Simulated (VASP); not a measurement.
Data:

```yaml
crystal:
  lattice:
    - [4.04437, 0.00000, 0.00000]
    - [0.00000, 4.04437, 0.00000]
    - [0.00000, 0.00000, 4.04437]
  atoms:
    - { symbol: K, position: [0.00000, 0.00000, 0.00000] }
    - { symbol: Mg, position: [0.50000, 0.50000, 0.50000] }
    - { symbol: F, position: [0.50000, 0.00000, 0.50000] }
    - { symbol: F, position: [0.00000, 0.50000, 0.50000] }
    - { symbol: F, position: [0.50000, 0.50000, 0.00000] }
```

Calculation: PBE GGA, VASP's PBE PAW potentials (set 64) (plane waves; VASP 6.6.1). Settings: 600 eV cut-off, 8×8×8 Γ-centred mesh, Gaussian smearing of 0.050 eV, potentials K_sv Mg F.

Each row applies one change to this cell, which was relaxed at other settings and keeps the small stress of the first row; at a fixed cut-off the stress holds a Pulay part, so it need not integrate to ΔE exactly. Stress is in GPa, positive when the cell is compressed; gaps are those on the k-mesh, and 0.00 means metallic.

| change | ΔE (meV/atom) | σxx | σyy | σzz | largest shear component, with its sign (GPa) | largest force (eV/Å) | gap (eV) |
|---|---|---|---|---|---|---|---|
| none | 0.0 | -0.05 | -0.05 | -0.05 | 0.00 | 0.000 | 6.98 |
| shear strain γ_xy = +0.5 % | 0.0 | -0.05 | -0.05 | -0.05 | -0.22 | 0.000 | 6.98 |
| shear strain γ_xy = -0.5 % | 0.0 | -0.04 | -0.04 | -0.04 | 0.22 | 0.000 | 6.98 |
| shear strain γ_xy = +1.0 % | 0.2 | -0.04 | -0.04 | -0.04 | -0.45 | 0.000 | 6.98 |
| shear strain γ_xy = -1.0 % | 0.2 | -0.04 | -0.04 | -0.05 | 0.45 | 0.000 | 6.98 |
| shear strain γ_xy = +1.5 % | 0.4 | -0.04 | -0.04 | -0.04 | -0.67 | 0.000 | 6.98 |
| shear strain γ_xy = -1.5 % | 0.4 | -0.04 | -0.04 | -0.04 | 0.67 | 0.000 | 6.98 |
| shear strain γ_xy = +2.0 % | 0.7 | -0.03 | -0.03 | -0.04 | -0.90 | 0.000 | 6.98 |
| shear strain γ_xy = -2.0 % | 0.7 | -0.03 | -0.03 | -0.04 | 0.90 | 0.000 | 6.98 |
| shear strain γ_xy = +2.5 % | 1.2 | -0.02 | -0.02 | -0.04 | -1.12 | 0.000 | 6.97 |
| shear strain γ_xy = -2.5 % | 1.2 | -0.02 | -0.02 | -0.04 | 1.12 | 0.000 | 6.97 |
| shear strain γ_xy = +3.0 % | 1.7 | -0.01 | -0.01 | -0.04 | -1.35 | 0.000 | 6.97 |
| shear strain γ_xy = -3.0 % | 1.7 | -0.01 | -0.01 | -0.04 | 1.35 | 0.000 | 6.97 |

Failed runs are left out, and for metals the shear rows, which the mesh's noise covers.

The compound is KMgF3 in the cubic perovskite structure.
